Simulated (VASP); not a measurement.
## AgF (zincblende), LDA relaxation of cell and atoms: the unnamed code's output and VASP's

Start cell

```yaml
crystal:
  lattice:
    - [0.00000, 2.73344, 2.73344]
    - [2.73344, 0.00000, 2.73344]
    - [2.73344, 2.73344, 0.00000]
  atoms:
    - { symbol: Ag, position: [0.00000, 0.00000, 0.00000] }
    - { symbol: F, position: [0.25000, 0.25000, 0.25000] }
```

The unnamed code printed

```
basis re-selected at this cell: Δ(F+E_penalty+E_count) = +8.809e-4 eV, ΔP = -0.026 GPa vs the last step (what re-selecting the basis moved, of the pressure what is left beyond the Pulay correction that the steps carried, after the strain that the cell walked since its last selection, with what the two solves' SCF thresholds leave and, on support functions, any second-order correction that the steps lacked; it is no measure of the basis error at this ecutwfc). This SCF's stress stands 8.80e-3 GPa from its target on what of the cell is left free (relax.cell.stress_tol is 5.00e-2 GPa) and its largest allowed force component is 1.16e-16 eV/Å (relax.f_tol is 5.00e-3 eV/Å): within both
SCF converged after 6 iterations
Free energy (F): -8250.391907 eV
Harris-Foulkes:  -8250.391907 eV  (|F-HF|=0.00e0)
Internal energy: -8250.391581 eV  (E = F + TS)
E sigma→0 (E₀):  -8250.391744 eV
Entropy (-TS):   -0.000327 eV (-0.163 meV/atom)
Fermi energy:    6.772864 eV
--- Per-component energies (eV) ---
  E_band       = -401.875536
  E_kinetic    = 732.855255
  E_local      = -3579.817891  (includes V_loc(G=0)·N_el)
  E_nonlocal   = 167.171262
  E_hartree    = 1547.482308
  E_xc         = -258.578142
  E_vxc        = -331.533115  (∫ρ·V_xc dr)
  E_paw        = -3961.343402  (= ΣΔE_a)
  E_vpaw       = -485.517950  (= ΣTr[D̂ρ^β])
  E_aug_tail   = 0.002280  (compensation charges beyond the density's cutoff)
  E_ewald      = -2899.001310
  E_core_change = 0.838059  (= ΣΔE_core)
  E_smearing   = -0.000327  (= −TS)
  E_closure    = 0.000000  (closes the sum)
  Σ components = -8250.391907   (vs F -8250.391907, Δ=0.00e0)
--- Forces (eV/Å), atoms counted from 1 ---
  atom   1  Ag    -0.00000000     0.00000000    -0.00000000
  atom   2  F      0.00000000    -0.00000000     0.00000000
  max |Σ_I F_I| component: 1.02e-16 eV/Å
--- Stress (GPa, compression-positive) ---
       -0.008798      -0.000000      -0.000000
       -0.000000      -0.008798      -0.000000
       -0.000000       0.000000      -0.008798
  P = ⅓ Tr σ = -0.0088 GPa (-0.088 kbar)
--- Relaxed structure (5 steps of the walk, 5 accepted, 2 SCFs on fresh bases) ---
  F+E_penalty+E_count = -8250.39190708 eV   max|allowed force component| = 1.156e-16 eV/Å   (the final SCF, on the basis selected at the relaxed cell)
  cell:  # Å, volume = 35.1185 Å³
    - [-2.420301715625406e-33, 2.5991726075881, 2.5991726075881]
    - [2.5991726075881, -4.382019948290207e-33, 2.5991726075881]
    - [2.5991726075881, 2.5991726075881, -1.4521810293752425e-33]
  atoms:
    - { symbol: Ag, position: [9.699012979004161e-34, -9.34672192868846e-34, -9.412776500622654e-34] }
    - { symbol: F, position: [0.25, 0.25, 0.25] }
```

The two codes use different PAW datasets and cutoffs. VASP's cell holds 18 valence electrons and the unnamed code's 26. LDA means the Perdew–Zunger form with relativistic exchange in VASP and the Perdew–Wang form in the unnamed code.

Problem. What does VASP give for the same cell and level of theory?

Solution. relaxed cell vector lengths 3.672, 3.672, 3.672 Å; relaxed cell volume 35.02 Å³.

From OUTCAR

```
k-points           NKPTS =     29   k-points in BZ     NKDIM =     29   number of bands    NBANDS=     16

   NELECT =      18.0000    total number of electrons

   dimension x,y,z NGX =    30 NGY =   30 NGZ =   30
   dimension x,y,z NGXF=    60 NGYF=   60 NGZF=   60

  energy-cutoff  :      600.00
  volume of cell :       35.02
      direct lattice vectors                 reciprocal lattice vectors
     0.000000000  2.596729153  2.596729153    -0.192549924  0.192549924  0.192549924
     2.596729153  0.000000000  2.596729153     0.192549924 -0.192549924  0.192549924
     2.596729153  2.596729153  0.000000000     0.192549924  0.192549924 -0.192549924

 k-points in reciprocal lattice and weights: KPOINTS created by Atomic Simulation Env
   0.00000000  0.00000000  0.00000000       0.002
   0.12500000 -0.00000000  0.00000000       0.016
   0.25000000 -0.00000000  0.00000000       0.016
   0.37500000 -0.00000000  0.00000000       0.016
   0.50000000 -0.00000000  0.00000000       0.008
   0.12500000  0.12500000  0.00000000       0.012
   0.25000000  0.12500000  0.00000000       0.047
   0.37500000  0.12500000  0.00000000       0.047
   ...

 E-fermi :   1.8086

 k-point     1 :       0.0000    0.0000    0.0000
  band No.  band energies     occupation
      1     -20.3862      2.00000
      2      -3.2686      2.00000
      3      -3.2686      2.00000
      4      -3.2686      2.00000
      5       0.1962      2.00000
      6       0.1962      2.00000
      7       1.3426      2.00000
      8       1.7702      1.74349
      9       1.7702      1.74349
     10       1.7702      1.74349
     11      14.9485      0.00000
     12      14.9485      0.00000
     13      14.9485      0.00000
     14      19.2819      0.00000
     15      19.9180      0.00000
     16      19.9180      0.00000

 k-point     2 :       0.1250   -0.0000    0.0000
  band No.  band energies     occupation
      1     -20.3733      2.00000
      2      -3.3286      2.00000
      3      -3.2337      2.00000
      4      -3.2337      2.00000
      5       0.1820      2.00000
      6       0.1820      2.00000
      7       1.3746      2.00000
      8       1.7369      1.94605
      9       1.7369      1.94605
     10       2.0034      0.00012
     11      13.4148      0.00000
     12      14.9735      0.00000
     13      14.9735      0.00000
     14      18.3899      0.00000
     15      19.6150      0.00000
     16      19.6150      0.00000

 k-point     3 :       0.2500   -0.0000    0.0000
  band No.  band energies     occupation
      1     -20.3424      2.00000
      2      -3.3917      2.00000
      3      -3.1537      2.00000
      4      -3.1537      2.00000
      5       0.1831      2.00000
      6       0.1831      2.00000
      7       0.9470      2.00000
      8       1.6239      1.99980
      9       1.6239      1.99980
     10       3.1319      0.00000
     11      10.9530      0.00000
     12      14.9264      0.00000
     13      14.9264      0.00000
     14      17.4816      0.00000
     15      19.3309      0.00000
     16      19.3309      0.00000

 k-point     4 :       0.3750   -0.0000    0.0000
  band No.  band energies     occupation
      1     -20.3118      2.00000
      2      -3.3499      2.00000
      3      -3.0810      2.00000
      4      -3.0810      2.00000
      5       0.2508      2.00000
      6       0.2508      2.00000
      7       0.4258      2.00000
      8       1.4502      2.00000
      9       1.4502      2.00000
     10       4.7185      0.00000
     11       8.7014      0.00000
     12      14.7416      0.00000
     13      14.7416      0.00000
     14      16.8797      0.00000
     15      19.4802      0.00000
     16      19.4802      0.00000

 k-point     5 :       0.5000   -0.0000    0.0000
  band No.  band energies     occupation
      1     -20.2992      2.00000
      2      -3.2996      2.00000
      3      -3.0535      2.00000
      4      -3.0535      2.00000
      5       0.1863      2.00000
      6       0.3092      2.00000
      7       0.3092      2.00000
      8       1.3500      2.00000
      9       1.3500      2.00000
     10       6.1656      0.00000
     11       7.0737      0.00000
     12      14.6355      0.00000
     13      14.6355      0.00000
     14      16.6559      0.00000
     15      19.6422      0.00000
     16      19.6422      0.00000

 k-point     6 :       0.1250    0.1250    0.0000
  band No.  band energies     occupation
      1     -20.3691      2.00000
      2      -3.3759      2.00000
      3      -3.2055      2.00000
      4      -3.2055      2.00000
      5       0.1113      2.00000
      6       0.2327      2.00000
      7       1.4632      2.00000
      8       1.6753      1.99745
      9       1.6753      1.99745
     10       2.1020      0.00000
     11      13.9694      0.00000
     12      14.4387      0.00000
     13      14.4387      0.00000
     14      17.0527      0.00000
     15      21.0111      0.00000
     16      21.0111      0.00000

 ...

  Total        0.0053392      0.0053392      0.0053392      0.0000000     -0.0000000      0.0000000
  in kB        0.2442747      0.2442747      0.2442747      0.0000000     -0.0000000      0.0000000
  external PRESSURE =       0.2442747 kB  Pullay stress =       0.0000000 kB

 POSITION                                       TOTAL-FORCE (eV/Angst)
 -----------------------------------------------------------------------------------
      0.00000      0.00000      0.00000        -0.000000     -0.000000     -0.000000
      1.29836      1.29836      1.29836         0.000000      0.000000      0.000000
 -----------------------------------------------------------------------------------
    total drift:                                0.000000      0.000000      0.000000

  FREE ENERGIE OF THE ION-ELECTRON SYSTEM (eV)
  ---------------------------------------------------
  free  energy   TOTEN  =        -7.4493583161 eV

  energy  without entropy=       -7.4490328713  energy(sigma->0) =       -7.44919559
```

The LDA relaxation behind this (2 atoms in its input) took 11 s (wall time) on one MPI rank of Intel Xeon 6975P-C. Launch command: `mpirun -np 1 vasp_std`. The host was shared, so the time is rough.
